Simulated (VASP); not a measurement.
OSZICAR of a VASP run on PbS:

File OSZICAR:
```
...
DAV:  15    -0.516993975273E+02   -0.14394E-03   -0.24970E-05  1168   0.169E-02    0.191E-02
DAV:  16    -0.516998662152E+02   -0.46869E-03   -0.76607E-05  1128   0.283E-02    0.791E-03
DAV:  17    -0.517000104554E+02   -0.14424E-03   -0.24660E-05  1112   0.169E-02    0.792E-03
DAV:  18    -0.517000754556E+02   -0.65000E-04   -0.43758E-06  1000   0.821E-03    0.390E-03
DAV:  19    -0.517001280361E+02   -0.52580E-04   -0.69579E-06   992   0.779E-03    0.267E-03
DAV:  20    -0.517001327465E+02   -0.47104E-05   -0.67393E-07   992   0.483E-03
   1 F= -.51700133E+02 E0= -.51700133E+02  d E =-.517001E+02
       N       E                     dE             d eps       ncg     rms          rms(c)
DAV:   1    -0.517034944669E+02   -0.33664E-02   -0.13042E+00  1392   0.310E+00    0.334E-01
DAV:   2    -0.517084721038E+02   -0.49776E-02   -0.56288E-02  1920   0.105E+00    0.104E-01
DAV:   3    -0.517083185794E+02    0.15352E-03   -0.11281E-03  1792   0.142E-01    0.940E-02
DAV:   4    -0.517082899720E+02    0.28607E-04   -0.25119E-04  1496   0.532E-02    0.439E-02
DAV:   5    -0.517082847529E+02    0.52191E-05   -0.61369E-05  1384   0.324E-02
   2 F= -.51708285E+02 E0= -.51708285E+02  d E =-.815201E-02
       N       E                     dE             d eps       ncg     rms          rms(c)
DAV:   1    -0.517059683919E+02    0.23216E-02   -0.16911E+00  1360   0.353E+00    0.394E-01
DAV:   2    -0.517124888590E+02   -0.65205E-02   -0.73922E-02  1920   0.121E+00    0.115E-01
DAV:   3    -0.517122790682E+02    0.20979E-03   -0.14881E-03  1856   0.167E-01    0.102E-01
DAV:   4    -0.517122434442E+02    0.35624E-04   -0.32950E-04  1504   0.622E-02    0.461E-02
DAV:   5    -0.517122371852E+02    0.62589E-05   -0.87870E-05  1528   0.393E-02
   3 F= -.51712237E+02 E0= -.51712237E+02  d E =-.121044E-01
       N       E                     dE             d eps       ncg     rms          rms(c)
DAV:   1    -0.517121443079E+02    0.99136E-04   -0.56780E-02  1408   0.648E-01    0.795E-02
DAV:   2    -0.517123493095E+02   -0.20500E-03   -0.23685E-03  1920   0.208E-01    0.248E-02
DAV:   3    -0.517123499725E+02   -0.66294E-06   -0.46114E-05  1416   0.276E-02    0.148E-02
DAV:   4    -0.517123544909E+02   -0.45184E-05   -0.98698E-06  1008   0.124E-02
   4 F= -.51712354E+02 E0= -.51712354E+02  d E =-.122217E-01
       N       E                     dE             d eps       ncg     rms          rms(c)
DAV:   1    -0.517127088553E+02   -0.35888E-03   -0.51495E-01  1384   0.223E+00    0.149E-01
DAV:   2    -0.517141507934E+02   -0.14419E-02   -0.15580E-02  1840   0.599E-01    0.496E-02
DAV:   3    -0.517141418065E+02    0.89869E-05   -0.40357E-04  1720   0.879E-02    0.469E-02
DAV:   4    -0.517141384978E+02    0.33087E-05   -0.44983E-05  1336   0.247E-02
   5 F= -.51714138E+02 E0= -.51714138E+02  d E =-.178401E-02
       N       E                     dE             d eps       ncg     rms          rms(c)
DAV:   1    -0.517033693460E+02    0.10772E-01   -0.46204E+00  1360   0.670E+00    0.466E-01
DAV:   2    -0.517187096777E+02   -0.15340E-01   -0.16833E-01  1912   0.227E+00    0.177E-01
DAV:   3    -0.517184018124E+02    0.30787E-03   -0.34400E-03  1848   0.297E-01    0.157E-01
DAV:   4    -0.517183179281E+02    0.83884E-04   -0.36967E-04  1624   0.734E-02    0.953E-02
DAV:   5    -0.517182537644E+02    0.64164E-04   -0.23796E-04  1688   0.850E-02    0.441E-02
DAV:   6    -0.517182579861E+02   -0.42217E-05   -0.75117E-05  1336   0.353E-02
   6 F= -.51718258E+02 E0= -.51718258E+02  d E =-.590350E-02
       N       E                     dE             d eps       ncg     rms          rms(c)
DAV:   1    -0.516475050640E+02    0.70749E-01   -0.18393E+01  1368   0.135E+01    0.103E+00
DAV:   2    -0.517236311734E+02   -0.76126E-01   -0.83296E-01  1944   0.508E+00    0.386E-01
DAV:   3    -0.517219554244E+02    0.16757E-02   -0.12262E-02  1840   0.630E-01    0.323E-01
DAV:   4    -0.517215186935E+02    0.43673E-03   -0.15543E-03  1632   0.168E-01    0.198E-01
DAV:   5    -0.517212286189E+02    0.29007E-03   -0.92896E-04  1704   0.186E-01    0.895E-02
DAV:   6    -0.517212351764E+02   -0.65575E-05   -0.31276E-04  1648   0.794E-02    0.391E-02
DAV:   7    -0.517212492919E+02   -0.14116E-04   -0.51184E-05  1344   0.354E-02    0.295E-02
DAV:   8    -0.517212481268E+02    0.11651E-05   -0.11241E-05   928   0.221E-02
   7 F= -.51721248E+02 E0= -.51721248E+02  d E =-.889364E-02
       N       E                     dE             d eps       ncg     rms          rms(c)
DAV:   1    -0.517215832778E+02   -0.33399E-03   -0.34849E-01  1376   0.156E+00    0.134E-01
DAV:   2    -0.517225776507E+02   -0.99437E-03   -0.10705E-02  1776   0.448E-01    0.452E-02
DAV:   3    -0.517225574780E+02    0.20173E-04   -0.19298E-04  1704   0.629E-02    0.433E-02
DAV:   4    -0.517225549162E+02    0.25618E-05   -0.32418E-05  1216   0.185E-02
   8 F= -.51722555E+02 E0= -.51722555E+02  d E =-.130679E-02
       N       E                     dE             d eps       ncg     rms          rms(c)
DAV:   1    -0.517157051717E+02    0.68523E-02   -0.31121E+00  1376   0.467E+00    0.398E-01
DAV:   2    -0.517263797908E+02   -0.10675E-01   -0.11747E-01  1808   0.161E+00    0.159E-01
DAV:   3    -0.517261104692E+02    0.26932E-03   -0.17902E-03  1896   0.233E-01    0.142E-01
DAV:   4    -0.517260607686E+02    0.49701E-04   -0.28493E-04  1520   0.595E-02    0.917E-02
DAV:   5    -0.517260279311E+02    0.32837E-04   -0.11392E-04  1536   0.539E-02    0.450E-02
DAV:   6    -0.517260330305E+02   -0.50994E-05   -0.65221E-05  1480   0.335E-02
   9 F= -.51726033E+02 E0= -.51726033E+02  d E =-.478490E-02
       N       E                     dE             d eps       ncg     rms          rms(c)
DAV:   1    -0.516804193694E+02    0.45609E-01   -0.12405E+01  1384   0.945E+00    0.860E-01
DAV:   2    -0.517325278383E+02   -0.52108E-01   -0.56956E-01  1816   0.345E+00    0.323E-01
DAV:   3    -0.517314180108E+02    0.11098E-02   -0.76136E-03  1896   0.497E-01    0.286E-01
DAV:   4    -0.517312039305E+02    0.21408E-03   -0.11500E-03  1512   0.126E-01    0.186E-01
DAV:   5    -0.517310607733E+02    0.14316E-03   -0.39459E-04  1744   0.105E-01    0.980E-02
DAV:   6    -0.517310579602E+02    0.28131E-05   -0.26379E-04  1664   0.744E-02    0.123E-02
DAV:   7    -0.517310676425E+02   -0.96823E-05   -0.32704E-05  1224   0.255E-02
  10 F= -.51731068E+02 E0= -.51731068E+02  d E =-.981952E-02
       N       E                     dE             d eps       ncg     rms          rms(c)
DAV:   1    -0.515039482347E+02    0.22711E+00   -0.49982E+01  1392   0.196E+01    0.183E+00
DAV:   2    -0.517378117677E+02   -0.23386E+00   -0.24950E+00  1816   0.677E+00    0.675E-01
DAV:   3    -0.517344704459E+02    0.33413E-02   -0.32691E-02  1832   0.948E-01    0.614E-01
DAV:   4    -0.517338280334E+02    0.64241E-03   -0.47397E-03  1656   0.250E-01    0.422E-01
DAV:   5    -0.517333800778E+02    0.44796E-03   -0.99369E-04  1744   0.157E-01    0.257E-01
DAV:   6    -0.517332740897E+02    0.10599E-03   -0.13684E-03  1736   0.182E-01    0.286E-02
DAV:   7    -0.517333114227E+02   -0.37333E-04   -0.23965E-04  1352   0.577E-02    0.496E-02
DAV:   8    -0.517333136794E+02   -0.22567E-05   -0.79778E-06   928   0.132E-02
  11 F= -.51733314E+02 E0= -.51733314E+02  d E =-.120656E-01
       N       E                     dE             d eps       ncg     rms          rms(c)
DAV:   1    -0.517192894552E+02    0.14022E-01   -0.38301E+00  1368   0.520E+00    0.443E-01
DAV:   2    -0.517342436177E+02   -0.14954E-01   -0.15992E-01  1816   0.192E+00    0.175E-01
DAV:   3    -0.517338939697E+02    0.34965E-03   -0.20489E-03  1704   0.229E-01    0.157E-01
DAV:   4    -0.517338248616E+02    0.69108E-04   -0.30773E-04  1624   0.690E-02    0.105E-01
DAV:   5    -0.517337669832E+02    0.57878E-04   -0.17727E-04  1560   0.760E-02    0.547E-02
DAV:   6    -0.517337749035E+02   -0.79203E-05   -0.95404E-05  1544   0.427E-02
  12 F= -.51733775E+02 E0= -.51733775E+02  d E =-.125268E-01
       N       E                     dE             d eps       ncg     rms          rms(c)
DAV:   1    -0.517336134261E+02    0.15356E-03   -0.57542E-02  1408   0.632E-01    0.464E-02
DAV:   2    -0.517337746694E+02   -0.16124E-03   -0.16899E-03  1712   0.175E-01    0.236E-02
DAV:   3    -0.517337747561E+02   -0.86638E-07   -0.57489E-05  1304   0.321E-02    0.218E-02
DAV:   4    -0.517337742761E+02    0.47995E-06   -0.47948E-06   768   0.921E-03
  13 F= -.51733774E+02 E0= -.51733774E+02  d E =-.125261E-01
       N       E                     dE             d eps       ncg     rms          rms(c)
DAV:   1    -0.517335842695E+02    0.19049E-03   -0.20845E-01  1352   0.140E+00    0.122E-01
DAV:   2    -0.517343240673E+02   -0.73980E-03   -0.80501E-03  1848   0.421E-01    0.423E-02
DAV:   3    -0.517343003474E+02    0.23720E-04   -0.13915E-04  1520   0.538E-02    0.398E-02
DAV:   4    -0.517342968776E+02    0.34698E-05   -0.37497E-05  1288   0.214E-02
  14 F= -.51734297E+02 E0= -.51734297E+02  d E =-.522601E-03
       N       E                     dE             d eps       ncg     rms          rms(c)
DAV:   1    -0.517329946810E+02    0.13057E-02   -0.49258E-01  1344   0.216E+00    0.182E-01
DAV:   2    -0.517347391612E+02   -0.17445E-02   -0.18958E-02  1864   0.658E-01    0.692E-02
DAV:   3    -0.517346820390E+02    0.57122E-04   -0.33126E-04  1648   0.847E-02    0.636E-02
DAV:   4    -0.517346720419E+02    0.99971E-05   -0.91184E-05  1424   0.311E-02
  15 F= -.51734672E+02 E0= -.51734672E+02  d E =-.897766E-03
```

### Question
Which electronic solver shows in the log?

### Answer
It is blocked Davidson (ALGO = Normal, or the opening steps of other solvers). The INCAR had ALGO = Normal.

### Question
Can the final energy be trusted as converged?

### Answer
Self-consistency was reached. It stopped with EDIFF = 1E-5, NELM = 100, NSW = 120 and EDIFFG = -0.03 after 15 ionic steps (PBE GGA, plane waves, VASP's PBE PAW potentials (set 64)).

The cell is a thin slab with vacuum, built from PbS (rock salt): (110) face.
